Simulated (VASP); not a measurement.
Level of theory: PBE GGA, VASP's PBE PAW potentials (set 64) (plane waves; VASP).

Input for VASP

File KPOINTS:
```
Automatic mesh
0
Gamma
6 6 6
0 0 0
```

INCAR:
```
ALGO = Normal
EDIFF = 1E-6
ENCUT = 400
GGA = PE
ISIF = 2
ISMEAR = 1
LASPH = .TRUE.
LCHARG = .FALSE.
LREAL = .FALSE.
LWAVE = .FALSE.
NELM = 100
PREC = Accurate
SIGMA = 0.5
SYSTEM = Mg2Si
```

**POSCAR**
```
Mg2Si
4.5799310
  0.0000000000   0.7071067228   0.7071067228
  0.7071067228   0.0000000000   0.7071067228
  0.7071067228   0.7071067228   0.0000000000
Mg Si
2 1
Cartesian
  0.3535533614   0.3535533614   0.3535533614
  1.0606600842   1.0606600842   1.0606600842
  0.0000000000   0.0000000000   0.0000000000
```

POTCAR, in this order: Mg Si (PBE.64 set). Program: vasp_std.

Question: What does the run give for the energy per atom (σ→0), pressure, band gap (on the k-mesh)?

Answer: 
| Quantity | Result |
|---|---|
| energy per atom (σ→0) | -2.954 eV/atom |
| band gap (on the k-mesh) | 0.27 eV |
| pressure | -2.73 GPa |

File OSZICAR:
```
...
DAV:   7    -0.885482904405E+01    0.66074E-01   -0.40742E-01   336   0.282E+00    0.879E-01
DAV:   8    -0.885459297694E+01    0.23607E-03   -0.17822E-02   288   0.836E-01    0.218E-01
DAV:   9    -0.885428504938E+01    0.30793E-03   -0.11088E-03   344   0.181E-01    0.161E-01
DAV:  10    -0.885435662252E+01   -0.71573E-04   -0.49239E-04   296   0.115E-01    0.949E-02
DAV:  11    -0.885434791834E+01    0.87042E-05   -0.15990E-05   328   0.246E-02    0.424E-02
DAV:  12    -0.885434621231E+01    0.17060E-05   -0.88820E-06   296   0.157E-02    0.353E-03
DAV:  13    -0.885434598963E+01    0.22268E-06   -0.67657E-07   200   0.459E-03
   1 F= -.88543460E+01 E0= -.88614058E+01  d E =0.211795E-01
```

The compound is Mg2Si in the antifluorite structure. The cell was not relaxed at this level. The run is one of a series of settings (ISMEAR = 1, SIGMA = 0.5 against the base run), some of them coarse on purpose.
